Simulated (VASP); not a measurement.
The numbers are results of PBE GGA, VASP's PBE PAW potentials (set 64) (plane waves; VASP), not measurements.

A VASP calculation is set up with these files.

File KPOINTS:
```
Automatic
0
gamma
  14 14 14
```

### POSCAR
```
ZrN
1
    0.0000000000     2.2244290868     2.2244290868
    2.2244290868     0.0000000000     2.2244290868
    2.2244290868     2.2244290868     0.0000000000
Zr N
1 1
Direct
  0.0000000000   0.0000000000   0.0000000000
  0.5000000000   0.5000000000   0.5000000000
```

### INCAR
```
# general
SYSTEM  = ZrN
PREC    = Accurate
ENCUT   = 620
LREAL   = .False.
LASPH   = .True.

# electronic loop
EDIFF   = 1E-6   # SCF stop (eV)
NELM    = 100   # most electronic steps
ALGO    = Normal
LMAXMIX = 4   # l cut-off of mixed one-centre charges

# smearing
ISMEAR  = 1
SIGMA   = 0.1

# functional
GGA     = PE

# ions
IBRION  = 2   # conjugate gradients
NSW     = 40
ISIF    = 3   # ions, shape and volume
EDIFFG  = -0.02
PSTRESS = 450   # kbar

# output
LWAVE   = .False.
LCHARG  = .False.
```

POTCAR, in this order: Zr_sv N (PBE.64 set). Program: vasp_std.

The run wrote:

File OSZICAR:
```
       N       E                     dE             d eps       ncg     rms          rms(c)
DAV:   1     0.151267342566E+03    0.15127E+03   -0.10776E+04  2496   0.164E+03
DAV:   2    -0.152552915396E+02   -0.16652E+03   -0.15688E+03  2880   0.410E+02
DAV:   3    -0.233036909522E+02   -0.80484E+01   -0.77942E+01  3432   0.909E+01
DAV:   4    -0.236130430540E+02   -0.30935E+00   -0.30910E+00  3360   0.159E+01
DAV:   5    -0.236196024430E+02   -0.65594E-02   -0.65589E-02  3416   0.199E+00    0.270E+01
DAV:   6    -0.202129636130E+02    0.34066E+01   -0.16551E+01  3060   0.362E+01    0.112E+01
DAV:   7    -0.201858185489E+02    0.27145E-01   -0.99945E-01  3380   0.868E+00    0.794E+00
DAV:   8    -0.201790555664E+02    0.67630E-02   -0.16044E-01  3016   0.412E+00    0.148E+00
DAV:   9    -0.201722120159E+02    0.68436E-02   -0.44412E-02  3264   0.152E+00    0.476E-01
DAV:  10    -0.201722153460E+02   -0.33301E-05   -0.28253E-03  2868   0.672E-01    0.213E-01
DAV:  11    -0.201722093696E+02    0.59764E-05   -0.19193E-04  2924   0.167E-01    0.338E-02
DAV:  12    -0.201722056104E+02    0.37592E-05   -0.46252E-06  3208   0.248E-02    0.314E-03
DAV:  13    -0.201722057920E+02   -0.18155E-06   -0.15105E-07  1620   0.498E-03
   1 F= -.13989371E+02 E0= -.13989065E+02  d E =-.139894E+02
       N       E                     dE             d eps       ncg     rms          rms(c)
DAV:   1    -0.212543088592E+02   -0.10821E+01   -0.84137E+01  2504   0.112E+02    0.276E+01
DAV:   2    -0.191861894424E+02    0.20681E+01   -0.35173E+00  2504   0.256E+01    0.808E+00
DAV:   3    -0.188300330299E+02    0.35616E+00   -0.28828E+00  3508   0.159E+01    0.344E+00
DAV:   4    -0.188796673659E+02   -0.49634E-01   -0.58016E-02  2952   0.294E+00    0.174E+00
DAV:   5    -0.189198186489E+02   -0.40151E-01   -0.59134E-02  3784   0.152E+00    0.466E-01
DAV:   6    -0.189256380856E+02   -0.58194E-02   -0.86925E-03  3984   0.698E-01    0.138E-01
DAV:   7    -0.189256934105E+02   -0.55325E-04   -0.16818E-04  2840   0.181E-01    0.424E-02
DAV:   8    -0.189257122597E+02   -0.18849E-04   -0.28903E-05  3052   0.788E-02    0.160E-02
DAV:   9    -0.189257112880E+02    0.97169E-06   -0.22037E-06  1964   0.218E-02
   2 F= -.13621067E+02 E0= -.13620789E+02  d E =0.368304E+00
       N       E                     dE             d eps       ncg     rms          rms(c)
DAV:   1    -0.210636758288E+02   -0.21380E+01   -0.45706E+01  2524   0.871E+01    0.181E+01
DAV:   2    -0.202460927916E+02    0.81758E+00   -0.33580E+00  2896   0.217E+01    0.671E+00
DAV:   3    -0.199496251295E+02    0.29647E+00   -0.16231E+00  3596   0.126E+01    0.225E+00
DAV:   4    -0.199691894715E+02   -0.19564E-01   -0.33409E-02  2924   0.241E+00    0.106E+00
DAV:   5    -0.199888060877E+02   -0.19617E-01   -0.16100E-02  3976   0.825E-01    0.430E-01
DAV:   6    -0.199941474797E+02   -0.53414E-02   -0.70587E-03  4060   0.569E-01    0.977E-02
DAV:   7    -0.199942055730E+02   -0.58093E-04   -0.83734E-05  2772   0.132E-01    0.287E-02
DAV:   8    -0.199942143085E+02   -0.87355E-05   -0.10309E-05  3784   0.435E-02    0.253E-03
DAV:   9    -0.199942137006E+02    0.60788E-06   -0.34359E-07  1580   0.715E-03
   3 F= -.14028487E+02 E0= -.14028190E+02  d E =-.391157E-01
       N       E                     dE             d eps       ncg     rms          rms(c)
DAV:   1    -0.199852441156E+02    0.89702E-02   -0.86078E-03  2524   0.115E+00    0.245E-01
DAV:   2    -0.199850449227E+02    0.19919E-03   -0.49770E-04  2568   0.287E-01    0.760E-02
DAV:   3    -0.199850019246E+02    0.42998E-04   -0.26656E-04  3624   0.156E-01    0.294E-02
DAV:   4    -0.199850077113E+02   -0.57867E-05   -0.52196E-06  2896   0.292E-02    0.156E-02
DAV:   5    -0.199850136231E+02   -0.59118E-05   -0.45111E-06  3152   0.127E-02    0.558E-03
DAV:   6    -0.199850155147E+02   -0.18915E-05   -0.89612E-07  1616   0.767E-03    0.664E-04
DAV:   7    -0.199850155536E+02   -0.38950E-07   -0.21193E-07  1272   0.474E-03
   4 F= -.14028577E+02 E0= -.14028281E+02  d E =-.392058E-01
```

OUTCAR:
```
------------------------ aborting loop because EDIFF is reached ----------------------------------------
  FORCE on cell =-STRESS in cart. coord.  units (eV):
  Direction    XX          YY          ZZ          XY          YZ          ZX
  --------------------------------------------------------------------------------------
  Total        5.9424643      5.9424643      5.9424643      0.0000000      0.0000000      0.0000000
  in kB      448.9442756    448.9442756    448.9442756      0.0000000      0.0000000      0.0000000
  external PRESSURE =      -1.0557244 kB  Pullay stress =     450.0000000 kB
  volume of cell :       21.21
      direct lattice vectors                 reciprocal lattice vectors
    -0.000000000  2.196940243  2.196940243    -0.227589258  0.227589258  0.227589258
     2.196940243  0.000000000  2.196940243     0.227589258 -0.227589258  0.227589258
     2.196940243  2.196940243 -0.000000000     0.227589258  0.227589258 -0.227589258
  FREE ENERGIE OF THE ION-ELECTRON SYSTEM (eV)
  ---------------------------------------------------
  free  energy   TOTEN  =       -19.9850155536 eV

  energy  without entropy=      -19.9841272024  energy(sigma->0) =      -19.98471944
  enthalpy is  TOTEN    =       -14.0285770842 eV   P V=        5.9564384694

 reached required accuracy - stopping structural energy minimisation
```
(Selected blocks of OUTCAR.)

File CONTCAR:
```
ZrN
   1.00000000000000
    -0.0000000000000000    2.1969402431942679    2.1969402431942679
     2.1969402431942679    0.0000000000000000    2.1969402431942679
     2.1969402431942679    2.1969402431942679   -0.0000000000000000
  Zr              N
     1     1
Direct
     0.0000000000000000    0.0000000000000000    1.0000000000000000
     0.5000000000000000    0.5000000000000000    0.5000000000000000
```

Energy and stress use the plane-wave basis of the starting cell.

The compound is ZrN in the rock salt structure. This run relaxes it under an external pressure of 45 GPa. Symmetry was kept, so distortions that lower it aren't found. The electron count is odd and the run is not spin-polarised, which forces a metal.
